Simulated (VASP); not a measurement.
OSZICAR of a VASP run on Ti$_{2}$AlN (space group P6_3/mmc):

**OSZICAR**
```
       N       E                     dE             d eps       ncg     rms          rms(c)
DAV:   1     0.836370131117E+03    0.83637E+03   -0.31537E+04  3192   0.197E+03
DAV:   2     0.593804980313E+02   -0.77699E+03   -0.75893E+03  3204   0.593E+02
DAV:   3    -0.687214680068E+02   -0.12810E+03   -0.12441E+03  4950   0.198E+02
DAV:   4    -0.810215330215E+02   -0.12300E+02   -0.12202E+02  4610   0.600E+01
DAV:   5    -0.818089592356E+02   -0.78743E+00   -0.78603E+00  5052   0.139E+01    0.313E+01
DAV:   6    -0.692821193242E+02    0.12527E+02   -0.10067E+02  4410   0.703E+01    0.106E+01
DAV:   7    -0.690637046045E+02    0.21841E+00   -0.13410E+01  4498   0.200E+01    0.645E+00
DAV:   8    -0.690122053602E+02    0.51499E-01   -0.76317E-01  4586   0.580E+00    0.150E+00
DAV:   9    -0.690123916430E+02   -0.18628E-03   -0.18441E-01  4556   0.229E+00    0.921E-01
DAV:  10    -0.690146784592E+02   -0.22868E-02   -0.23950E-02  4354   0.116E+00    0.332E-01
DAV:  11    -0.690151512855E+02   -0.47283E-03   -0.47772E-03  4872   0.478E-01    0.898E-02
DAV:  12    -0.690152722239E+02   -0.12094E-03   -0.44311E-04  4532   0.197E-01    0.315E-02
DAV:  13    -0.690152451292E+02    0.27095E-04   -0.20924E-04  4676   0.788E-02    0.116E-02
DAV:  14    -0.690152354782E+02    0.96509E-05   -0.15078E-05  4380   0.275E-02    0.322E-03
DAV:  15    -0.690152404764E+02   -0.49981E-05   -0.25522E-06  4388   0.104E-02    0.257E-03
DAV:  16    -0.690152405628E+02   -0.86475E-07   -0.16745E-07  2612   0.355E-03
   1 F= -.69015241E+02 E0= -.69015241E+02  d E =0.000000E+00
```

Task: Which electronic solver shows in the log?

Result: It is blocked Davidson (ALGO = Normal, or the opening steps of other solvers). The INCAR had ALGO = Normal.

Task: Can the final energy be trusted as converged?

Result: Self-consistency was reached. It stopped with EDIFF = 1E-7, NELM = 100 (PBEsol GGA, plane waves, VASP's PBE PAW potentials (set 64)).

The structure comes from a computed database's Ti2AlN entry (P6_3/mmc); how it stands against other phases isn't given here. It was relaxed first.
